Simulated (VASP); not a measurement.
Level of theory: PBE GGA + U (Dudarev), VASP's PBE PAW potentials (set 64) (plane waves; VASP 6.6.1).

VASP input:

File KPOINTS:
```
Automatic mesh
0
Gamma
8 8 8
0 0 0
```

**POSCAR**
```
Ni3Al
1
    3.5700000000     0.0000000000     0.0000000000
    0.0000000000     3.5700000000     0.0000000000
    0.0000000000     0.0000000000     3.5700000000
Al Ni
1 3
Direct
  0.0000000000   0.0000000000   0.0000000000
  0.0000000000   0.5000000000   0.5000000000
  0.5000000000   0.0000000000   0.5000000000
  0.5000000000   0.5000000000   0.0000000000
```

INCAR:
```
! general
SYSTEM    = Ni3Al
PREC      = Accurate
ENCUT     = 400
LREAL     = .FALSE.
LASPH     = .TRUE.

! electronic loop
EDIFF     = 1E-6
NELM      = 100
ALGO      = Normal
LMAXMIX   = 4

! smearing
ISMEAR    = 1
SIGMA     = 0.1

! functional
GGA       = PE

! spin
ISPIN     = 2
MAGMOM    = 0.0 0.5 0.5 0.5

! DFT+U
LDAU      = .TRUE.
LDAUTYPE  = 2
LDAUL     = -1 2
LDAUU     = 0 6.0
LDAUJ     = 0 0
LDAUPRINT = 1

! ions
ISIF      = 2

! output
LWAVE     = .FALSE.
LCHARG    = .FALSE.
LORBIT    = 10
```

POTCAR, in this order: Al Ni (PBE.64 set). Program: vasp_std.

Output

OSZICAR:
```
       N       E                     dE             d eps       ncg     rms          rms(c)
DAV:   1     0.180286382392E+03    0.18029E+03   -0.12572E+04  2956   0.167E+03
DAV:   2    -0.300062975259E+01   -0.18329E+03   -0.17567E+03  2940   0.316E+02
DAV:   3    -0.121946342154E+02   -0.91940E+01   -0.87608E+01  3175   0.103E+02
DAV:   4    -0.123179577862E+02   -0.12332E+00   -0.12287E+00  3334   0.106E+01
DAV:   5    -0.123216750326E+02   -0.37172E-02   -0.37169E-02  3334   0.173E+00    0.141E+01
DAV:   6    -0.125931951828E+02   -0.27152E+00   -0.23948E+01  3145   0.829E+01    0.111E+01
DAV:   7    -0.110179402510E+02    0.15753E+01   -0.70395E+00  3265   0.471E+01    0.272E+00
DAV:   8    -0.110725731620E+02   -0.54633E-01   -0.24673E-01  3666   0.729E+00    0.210E+00
DAV:   9    -0.110902782363E+02   -0.17705E-01   -0.57199E-02  3972   0.394E+00    0.107E+00
DAV:  10    -0.111040042492E+02   -0.13726E-01   -0.33223E-02  4177   0.285E+00    0.629E-01
DAV:  11    -0.111252432868E+02   -0.21239E-01   -0.33009E-02  4189   0.329E+00    0.562E-01
DAV:  12    -0.111329654417E+02   -0.77222E-02   -0.97091E-03  4057   0.131E+00    0.526E-01
DAV:  13    -0.111332792456E+02   -0.31380E-03   -0.88490E-04  3025   0.331E-01    0.518E-01
DAV:  14    -0.111335948950E+02   -0.31565E-03   -0.13711E-03  3343   0.661E-01    0.531E-01
DAV:  15    -0.111391558053E+02   -0.55609E-02   -0.62168E-03  4176   0.161E+00    0.420E-01
DAV:  16    -0.111421763085E+02   -0.30205E-02   -0.73417E-03  4140   0.151E+00    0.324E-01
DAV:  17    -0.111431872085E+02   -0.10109E-02   -0.42374E-03  3913   0.105E+00    0.165E-01
DAV:  18    -0.111434930546E+02   -0.30585E-03   -0.82499E-04  3701   0.443E-01    0.104E-01
DAV:  19    -0.111435831787E+02   -0.90124E-04   -0.21232E-04  3751   0.213E-01    0.446E-02
DAV:  20    -0.111435705897E+02    0.12589E-04   -0.49823E-05  3913   0.104E-01    0.329E-02
DAV:  21    -0.111435924313E+02   -0.21842E-04   -0.63066E-05  4171   0.192E-01    0.114E-02
DAV:  22    -0.111435946753E+02   -0.22440E-05   -0.89155E-06  3597   0.584E-02    0.265E-03
DAV:  23    -0.111435948907E+02   -0.21542E-06   -0.63317E-07  1594   0.108E-02
   1 F= -.11143595E+02 E0= -.11143615E+02  d E =0.593307E-04  mag=     1.3463
```

**OUTCAR**
```
------------------------ aborting loop because EDIFF is reached ----------------------------------------
  FORCE on cell =-STRESS in cart. coord.  units (eV):
  Direction    XX          YY          ZZ          XY          YZ          ZX
  --------------------------------------------------------------------------------------
  Total       -2.4155918     -2.4155918     -2.4155918      0.0000000      0.0000000     -0.0000000
  in kB      -85.0608051    -85.0608051    -85.0608051      0.0000000      0.0000000     -0.0000000
  external PRESSURE =     -85.0608051 kB  Pullay stress =       0.0000000 kB
  volume of cell :       45.50
      direct lattice vectors                 reciprocal lattice vectors
     3.570000000  0.000000000  0.000000000     0.280112045  0.000000000  0.000000000
     0.000000000  3.570000000  0.000000000     0.000000000  0.280112045  0.000000000
     0.000000000  0.000000000  3.570000000     0.000000000  0.000000000  0.280112045
 POSITION                                       TOTAL-FORCE (eV/Angst)
 -----------------------------------------------------------------------------------
      0.00000      0.00000      0.00000         0.000000      0.000000      0.000000
      0.00000      1.78500      1.78500         0.000000      0.000000      0.000000
      1.78500      0.00000      1.78500         0.000000      0.000000      0.000000
      1.78500      1.78500      0.00000         0.000000      0.000000      0.000000
 -----------------------------------------------------------------------------------
    total drift:                                0.000000     -0.000000     -0.000000
  FREE ENERGIE OF THE ION-ELECTRON SYSTEM (eV)
  ---------------------------------------------------
  free  energy   TOTEN  =       -11.1435948907 eV

  energy  without entropy=      -11.1436542213  energy(sigma->0) =      -11.14361467

 total charge

# of ion       s       p       d       tot
------------------------------------------
    1        0.415   0.364   0.000   0.779
    2        0.470   0.462   8.611   9.543
    3        0.470   0.462   8.611   9.543
    4        0.470   0.462   8.611   9.543
--------------------------------------------------
tot          1.825   1.750  25.832  29.408

 magnetization (x)

# of ion       s       p       d       tot
------------------------------------------
    1       -0.006  -0.018   0.000  -0.023
    2       -0.017  -0.049   0.594   0.528
    3       -0.017  -0.049   0.594   0.528
    4       -0.017  -0.049   0.594   0.528
--------------------------------------------------
tot         -0.056  -0.165   1.781   1.560
```
(Selected blocks of OUTCAR.)

The compound is Ni3Al in the L1_2 structure. The cell was not relaxed at this level. Ni3Al is a weak itinerant ferromagnet, and a U of 6 eV on Ni d is a choice for oxides such as NiO, not for this metal: the moment and pressure here show what such a U does, not how the real alloy behaves. The run is one of a series of settings (LDAU = .TRUE., LDAUJ = 0 0, LDAUL = -1 2, LDAUTYPE = 2, LDAUU = 0 6.0 against the base run), some of them coarse on purpose.
